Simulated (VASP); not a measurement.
Level of theory: LDA (Ceperley-Alder, Perdew-Zunger), VASP's LDA PAW potentials (set 64) (plane waves; VASP 6.6.1).

Input for VASP

**POSCAR**
```
YNi2
1
    0.0000000000     3.5735680000     3.5735680000
    3.5735680000     0.0000000000     3.5735680000
    3.5735680000     3.5735680000     0.0000000000
Y Ni
2 4
Direct
  0.5000000000   0.5000000000   0.5000000000
  0.7500000000   0.7500000000   0.7500000000
  0.1250000000   0.1250000000   0.6250000000
  0.1250000000   0.6250000000   0.1250000000
  0.1250000000   0.1250000000   0.1250000000
  0.6250000000   0.1250000000   0.1250000000
```

### INCAR
```
NELM  =  100
ALGO  =  Normal   ! blocked Davidson
LREAL  =  .FALSE.
SIGMA  =  0.136   ! width (eV)
SYSTEM  =  YNi2
LCHARG  =  .FALSE.
ISIF  =  2   ! forces and stress, cell fixed
LMAXMIX  =  4
LWAVE  =  .FALSE.
ENCUT  =  300   ! plane-wave cut-off (eV)
ISMEAR  =  -1
EDIFF  =  1E-6
LASPH  =  .TRUE.   ! aspherical one-centre terms
PREC  =  Accurate
```

File KPOINTS:
```
kpoints
0
gamma
7 7 7
0 0 0
```

POTCAR, in this order: Y_sv Ni (LDA.64 set). Program: vasp_std.

Problem. What will the output report for the number of irreducible k-points (NKPTS), largest plane-wave count, number of space-group operations, FFT grid (NGX, NGY, NGZ)?

Solution. 
```yaml
number of irreducible k-points (NKPTS): 20
largest_plane_wave_count: 1087
number_of_space_group_operations: 48
FFT grid (NGX, NGY, NGZ): 30 × 30 × 30
```

The structure comes from a computed database's YNi2 entry (Fd-3m); how it stands against other phases isn't given here. The cell was not relaxed at this level. The run is not spin-polarised, so no magnetic state was tried.
